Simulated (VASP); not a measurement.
Calculation: LDA (Ceperley-Alder, Perdew-Zunger), VASP's LDA PAW potentials (set 64) (plane waves; VASP).

The input files of a VASP run:

### POSCAR
```
HgS
1
    4.0582474097    -0.0000000000     0.0000000000
   -2.0291237048     3.5145450403    -0.0000000000
   -0.0000000000    -0.0000000000     9.2610249448
Hg S
3 3
Direct
  0.3133755838   0.0000000000   0.6666670000
  0.9999999999   0.3133755836   0.3333330000
  0.6866244163   0.6866244164   1.0000000000
  0.4804964226   0.0000000000   0.1666670000
  0.0000000001   0.4804964229   0.8333330000
  0.5195035773   0.5195035771   0.5000000000
```

File KPOINTS:
```
Automatic mesh
0
Gamma
6 6 3
0 0 0
```

### INCAR
```
SYSTEM=HgS
PREC=Accurate; ENCUT=400; LREAL=.FALSE.
LASPH=.TRUE.
EDIFF=1E-6; NELM=100; ALGO=Normal
LMAXMIX=6
ISMEAR=0; SIGMA=0.05
IBRION=2; NSW=60; ISIF=3
EDIFFG=-0.02
LWAVE=.FALSE.; LCHARG=.FALSE.
```

POTCAR, in this order: Hg S (LDA.64 set). Program: vasp_std.

The resulting files:

File OSZICAR:
```
       N       E                     dE             d eps       ncg     rms          rms(c)
DAV:   1     0.346529079135E+03    0.34653E+03   -0.22826E+04  1088   0.127E+03
DAV:   2     0.704498057386E+00   -0.34582E+03   -0.33840E+03  1216   0.340E+02
DAV:   3    -0.191391756378E+02   -0.19844E+02   -0.19749E+02  1304   0.800E+01
DAV:   4    -0.193827736123E+02   -0.24360E+00   -0.24346E+00  1200   0.932E+00
DAV:   5    -0.193866993537E+02   -0.39257E-02   -0.39250E-02  1360   0.116E+00    0.188E+01
DAV:   6    -0.178967015102E+02    0.14900E+01   -0.42114E+00  1416   0.199E+01    0.142E+01
DAV:   7    -0.178960668877E+02    0.63462E-03   -0.14634E+00  1304   0.591E+00    0.435E+00
DAV:   8    -0.178642255297E+02    0.31841E-01   -0.21553E-01  1280   0.381E+00    0.764E-01
DAV:   9    -0.178634319729E+02    0.79356E-03   -0.20128E-02  1240   0.133E+00    0.204E-01
DAV:  10    -0.178634121119E+02    0.19861E-04   -0.62233E-04  1328   0.145E-01    0.134E-01
DAV:  11    -0.178634403122E+02   -0.28200E-04   -0.85292E-04  1352   0.234E-01    0.778E-02
DAV:  12    -0.178633828591E+02    0.57453E-04   -0.23326E-04  1336   0.122E-01    0.262E-02
DAV:  13    -0.178633842069E+02   -0.13478E-05   -0.12805E-05  1224   0.163E-02    0.199E-02
DAV:  14    -0.178633841772E+02    0.29659E-07   -0.10145E-07   736   0.198E-03
   1 F= -.17863384E+02 E0= -.17863384E+02  d E =-.178634E+02
       N       E                     dE             d eps       ncg     rms          rms(c)
DAV:   1    -0.178660844391E+02   -0.27002E-02   -0.10912E-01  1160   0.229E+00    0.359E-01
DAV:   2    -0.178641313747E+02    0.19531E-02   -0.58981E-03  1248   0.750E-01    0.144E-01
DAV:   3    -0.178638882630E+02    0.24311E-03   -0.57289E-04  1280   0.159E-01    0.123E-01
DAV:   4    -0.178638166751E+02    0.71588E-04   -0.98099E-05  1264   0.721E-02    0.208E-02
DAV:   5    -0.178638066850E+02    0.99901E-05   -0.46008E-05  1296   0.663E-02    0.129E-02
DAV:   6    -0.178638070025E+02   -0.31757E-06   -0.52548E-06  1192   0.162E-02
   2 F= -.17863807E+02 E0= -.17863807E+02  d E =-.422825E-03
       N       E                     dE             d eps       ncg     rms          rms(c)
DAV:   1    -0.178663803044E+02   -0.25736E-02   -0.11550E-01  1136   0.236E+00    0.364E-01
DAV:   2    -0.178643415483E+02    0.20388E-02   -0.61507E-03  1256   0.760E-01    0.145E-01
DAV:   3    -0.178640833604E+02    0.25819E-03   -0.59684E-04  1248   0.162E-01    0.126E-01
DAV:   4    -0.178640080555E+02    0.75305E-04   -0.10064E-04  1272   0.722E-02    0.218E-02
DAV:   5    -0.178639980232E+02    0.10032E-04   -0.46458E-05  1304   0.664E-02    0.131E-02
DAV:   6    -0.178639983352E+02   -0.31201E-06   -0.52626E-06  1192   0.166E-02
   3 F= -.17863998E+02 E0= -.17863998E+02  d E =-.614158E-03
       N       E                     dE             d eps       ncg     rms          rms(c)
DAV:   1    -0.178645177686E+02   -0.51975E-03   -0.35560E-02  1096   0.108E+00    0.118E-01
DAV:   2    -0.178643538646E+02    0.16390E-03   -0.54385E-04  1344   0.197E-01    0.564E-02
DAV:   3    -0.178642889216E+02    0.64943E-04   -0.63549E-05  1224   0.592E-02    0.332E-02
DAV:   4    -0.178642704476E+02    0.18474E-04   -0.25189E-05  1328   0.361E-02    0.887E-03
DAV:   5    -0.178642699699E+02    0.47770E-06   -0.35545E-06  1120   0.157E-02
   4 F= -.17864270E+02 E0= -.17864270E+02  d E =-.271635E-03
       N       E                     dE             d eps       ncg     rms          rms(c)
DAV:   1    -0.178668857486E+02   -0.26153E-02   -0.31911E-01  1088   0.324E+00    0.350E-01
DAV:   2    -0.178654302785E+02    0.14555E-02   -0.48132E-03  1344   0.585E-01    0.169E-01
DAV:   3    -0.178648434980E+02    0.58678E-03   -0.56777E-04  1208   0.177E-01    0.984E-02
DAV:   4    -0.178646793593E+02    0.16414E-03   -0.22552E-04  1328   0.108E-01    0.265E-02
DAV:   5    -0.178646752400E+02    0.41193E-05   -0.31079E-05  1216   0.461E-02    0.179E-02
DAV:   6    -0.178646751091E+02    0.13096E-06   -0.27464E-06   992   0.107E-02
   5 F= -.17864675E+02 E0= -.17864675E+02  d E =-.676774E-03
```

**OUTCAR**
```
------------------------ aborting loop because EDIFF is reached ----------------------------------------
  FORCE on cell =-STRESS in cart. coord.  units (eV):
  Direction    XX          YY          ZZ          XY          YZ          ZX
  --------------------------------------------------------------------------------------
  Total       -0.0381250     -0.0381250     -0.0507121     -0.0000000      0.0000000     -0.0000000
  in kB       -0.4636745     -0.4636744     -0.6167578     -0.0000000      0.0000000     -0.0000000
  external PRESSURE =      -0.5147022 kB  Pullay stress =       0.0000000 kB
  volume of cell :      131.74
      direct lattice vectors                 reciprocal lattice vectors
     4.041292097 -0.000000000 -0.000000000     0.247445613  0.142862804  0.000000000
    -2.020646048  3.499861312  0.000000000     0.000000000  0.285725608  0.000000000
    -0.000000000 -0.000000000  9.314002747     0.000000000 -0.000000000  0.107365225
  FREE ENERGIE OF THE ION-ELECTRON SYSTEM (eV)
  ---------------------------------------------------
  free  energy   TOTEN  =       -17.8646751091 eV

  energy  without entropy=      -17.8646751091  energy(sigma->0) =      -17.86467511

 reached required accuracy - stopping structural energy minimisation
```
(Selected blocks of OUTCAR.)

CONTCAR:
```
HgS
   1.00000000000000
     4.0412920967891095   -0.0000000000002413   -0.0000000000000000
    -2.0206460483449726    3.4998613124931013    0.0000000000000000
    -0.0000000000000000   -0.0000000000000000    9.3140027468463931
  Hg              S
     3     3
Direct
     0.3145777281004558    0.0000000000000000    0.6666669999999968
     0.9999999998998472    0.3145777279001502    0.3333330000000032
     0.6854222719996970    0.6854222720998498    0.0000000000000000
     0.4797460099376715    1.0000000000000000    0.1666669999999968
     0.0000000001000579    0.4797460102377891    0.8333330000000032
     0.5202539899622707    0.5202539897622109    0.5000000000000000
```

The structure comes from a computed database's HgS entry (P3_221), a phase known from measurement. This run relaxes it. Symmetry was kept, so distortions that lower it aren't found. The start is the result of an earlier pass.
